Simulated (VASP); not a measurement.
SiCCl2, 4 atoms in the cell. The cell holds a slab with vacuum, 4 atoms: a = 3.250 Å, b = 3.250 Å, c = 26.339 Å, α = 90.00°, β = 90.00°, γ = 120.00°. The cell was built by a generator and needn't be a form met in nature. The cell isn't the ideal one: the lower layer alone in the bilayer's cell.

| Item | Value |
| --- | --- |
| Program | VASP 6.6.1 |
| Task | single point |
| Functional | PBE |
| Dispersion | D3(BJ) |
| Potentials or basis | VASP PAW PBE potentials, release 64 (C, Si, Cl) |
| Cutoff | 520 eV |
| k mesh | 9 × 9 × 1 |
| Occupations | gaussian, width 0.05 eV |
| Spin | no spin polarisation |
| Dipole correction | yes |
| Further INCAR settings | ALGO = Fast; EDIFF = 1e-07; NBANDS = 19 |

Potentials or basis: VASP PAW PBE potentials, release 64 (C, Si, Cl).

The run is started by

```bash
$ cat potpaw_PBE.64/C/POTCAR potpaw_PBE.64/Si/POTCAR potpaw_PBE.64/Cl/POTCAR > POTCAR
$ mpirun -np 1 vasp_std > vasp.out
```

Hardware: 1 thread of Intel(R) Xeon(R) 6975P-C (Granite Rapids) (shared host).

**Question.** Estimate the wall time of this run.

**Answer.** It took 98 s on 1 thread of Intel(R) Xeon(R) 6975P-C (Granite Rapids) (shared host), peak memory 0.34 GiB. Counts: scf iterations 25, k points 12.
